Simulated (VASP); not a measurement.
All values below come from PBE GGA, VASP's PBE PAW potentials (set 64) (plane waves; VASP 6.6.1).

A VASP calculation is set up with these files.

POSCAR:
```
PbI2
1.0
  2.3392206601  -4.0516492040   0.0000000000
  2.3392206601   4.0516492040   0.0000000000
  0.0000000000   0.0000000000   7.6708364337
Pb I
1 2
Cart
  0.0000000000   0.0000000000   0.0000000000
  2.3392206601   1.3505524358   1.8597394124
  2.3392206601  -1.3505524358   5.8110970213
```

INCAR:
```
! general
SYSTEM   =  PbI2
PREC     =  Accurate
ENCUT    =  480
LREAL    =  .FALSE.
LASPH    =  .TRUE.   ! aspherical one-centre terms

! electronic loop
EDIFF    =  1E-7   ! SCF stop (eV)
NELM     =  100   ! most electronic steps
ALGO     =  Normal
LMAXMIX  =  4   ! l cut-off of mixed one-centre charges

! smearing
ISMEAR   =  0   ! Gaussian
SIGMA    =  0.05   ! width (eV)

! functional
GGA      =  PE

! ions
IBRION   =  2   ! conjugate gradients
NSW      =  40   ! most ionic steps
ISIF     =  3
EDIFFG   =  -0.01   ! ionic stop
PSTRESS  =  200   ! kbar

! output
LWAVE    =  .FALSE.
LCHARG   =  .FALSE.
```

File KPOINTS:
```
Automatic mesh
0
G
 6 6 4
```

POTCAR, in this order: Pb_d I (PBE.64 set). Program: vasp_std.

Task: What will the output report for the number of irreducible k-points (NKPTS), number of bands (NBANDS), largest plane-wave count, number of space-group operations, FFT grid (NGX, NGY, NGZ)?

Result: 
The number of irreducible k-points (NKPTS) is 24 and the number of bands (NBANDS) is 18. The largest plane-wave count is 3513 and the number of space-group operations is 12. The FFT grid (NGX, NGY, NGZ) is 36 × 36 × 56.

The compound is PbI2 in the 1T layered structure. This run relaxes it under an external pressure of 20 GPa. Symmetry was kept, so distortions that lower it aren't found.
